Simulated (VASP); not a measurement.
VASP runs on CuCl (space group F-43m) share one base input (PBE GGA, plane waves, VASP's PBE PAW potentials (set 64)) and change the settings named in each case.

**POSCAR**
```
CuCl
1
    0.0000000000     2.6722700000     2.6722700000
    2.6722700000     0.0000000000     2.6722700000
    2.6722700000     2.6722700000     0.0000000000
Cu Cl
1 1
Direct
  0.0000000000   0.0000000000   0.0000000000
  0.2500000000   0.2500000000   0.2500000000
```

KPOINTS:
```
Regular mesh
0
Gamma
7 7 7
0.5 0.5 0.5
```

INCAR:
```
PREC=Accurate
LASPH=T   ! aspherical one-centre terms
ENCUT=300   ! plane-wave cut-off (eV)
SIGMA=0.02
LMAXMIX=4   ! l cut-off of mixed one-centre charges
GGA=PE   ! PBE
ALGO=Normal   ! blocked Davidson
ISIF=2
NELM=100
EDIFF=1E-6   ! SCF stop (eV)
LWAVE=F
LREAL=F   ! projection in real space or not
LCHARG=F
ISMEAR=0
SYSTEM=CuCl
```

POTCAR, in this order: Cu Cl (PBE.64 set). Program: vasp_std.

```json
[
 {"change": "base run", "E(σ→0) (eV/atom)": "-3.1613", "pressure (GPa)": "1.54", "gap on the mesh (eV)": "0.92"},
 {"change": "AEXX = 0.25, HFSCREEN = 0.2, ISYM = 3, LHFCALC = .TRUE., PRECFOCK = Fast, KPOINTS 4×4×4 Γ-centred mesh shifted by (0.5, 0.5, 0.5)", "E(σ→0) (eV/atom)": "-3.7679", "pressure (GPa)": "2.11", "gap on the mesh (eV)": "3.13"},
 {"change": "KPOINTS 4×4×4 Γ-centred mesh shifted by (0.5, 0.5, 0.5)", "E(σ→0) (eV/atom)": "-3.1612", "pressure (GPa)": "1.53", "gap on the mesh (eV)": "1.37"},
 {"change": "AEXX = 0.25, HFSCREEN = 0.2, ISYM = 3, LHFCALC = .TRUE., PRECFOCK = Fast, KPOINTS 5×5×5 Γ-centred mesh shifted by (0.5, 0.5, 0.5)", "E(σ→0) (eV/atom)": "-3.7681", "pressure (GPa)": "2.12", "gap on the mesh (eV)": "2.90"},
 {"change": "KPOINTS 5×5×5 Γ-centred mesh shifted by (0.5, 0.5, 0.5)", "E(σ→0) (eV/atom)": "-3.1614", "pressure (GPa)": "1.55", "gap on the mesh (eV)": "1.14"},
 {"change": "KPOINTS 6×6×6 Γ-centred mesh shifted by (0.5, 0.5, 0.5)", "E(σ→0) (eV/atom)": "-3.1614", "pressure (GPa)": "1.55", "gap on the mesh (eV)": "1.01"},
 {"change": "AEXX = 0.25, HFRCUT = -1, ISYM = 3, LHFCALC = .TRUE., PRECFOCK = Fast, KPOINTS 4×4×4 Γ-centred mesh shifted by (0.5, 0.5, 0.5)", "E(σ→0) (eV/atom)": "-4.0336", "pressure (GPa)": "1.94", "gap on the mesh (eV)": "3.83"},
 {"change": "KPOINTS 4×4×4 Γ-centred mesh shifted by (0.5, 0.5, 0.5)", "E(σ→0) (eV/atom)": "-3.1612", "pressure (GPa)": "1.53", "gap on the mesh (eV)": "1.37"},
 {"change": "AEXX = 0.25, HFRCUT = -1, ISYM = 3, LHFCALC = .TRUE., PRECFOCK = Fast, KPOINTS 5×5×5 Γ-centred mesh shifted by (0.5, 0.5, 0.5)", "E(σ→0) (eV/atom)": "-4.0337", "pressure (GPa)": "1.96", "gap on the mesh (eV)": "3.59"},
 {"change": "KPOINTS 5×5×5 Γ-centred mesh shifted by (0.5, 0.5, 0.5)", "E(σ→0) (eV/atom)": "-3.1614", "pressure (GPa)": "1.55", "gap on the mesh (eV)": "1.14"},
 {"change": "KPOINTS 6×6×6 Γ-centred mesh shifted by (0.5, 0.5, 0.5)", "E(σ→0) (eV/atom)": "-3.1614", "pressure (GPa)": "1.55", "gap on the mesh (eV)": "1.01"},
 {"change": "AEXX = 0.25, ENCUT = 210, HFSCREEN = 0.2, ISYM = 3, LHFCALC = .TRUE., PRECFOCK = Fast, KPOINTS 5×5×5 Γ-centred mesh shifted by (0.5, 0.5, 0.5)", "E(σ→0) (eV/atom)": "-3.3530", "pressure (GPa)": "-63.75", "gap on the mesh (eV)": "3.11"},
 {"change": "AEXX = 0.2, AGGAC = 0.81, AGGAX = 0.72, ALDAC = 0.19, GGA = B3, HFRCUT = -1, ISYM = 3, LHFCALC = .TRUE., PRECFOCK = Fast, KPOINTS 5×5×5 Γ-centred mesh shifted by (0.5, 0.5, 0.5)", "E(σ→0) (eV/atom)": "-3.5370", "pressure (GPa)": "5.28", "gap on the mesh (eV)": "3.21"}
]
```
The shifted meshes all leave out Γ, where zincblende CuCl has its direct gap, so the gaps on the mesh are too wide and shrink as the mesh gets denser. Compare functionals' gaps only on the same mesh. Energies of different potentials or functionals have different zeros. At this cut-off the stress carries a Pulay error, which pulls relaxed volumes low.

The structure is a typed CuCl crystal. The cell was not relaxed at this level, and it may have been scaled.
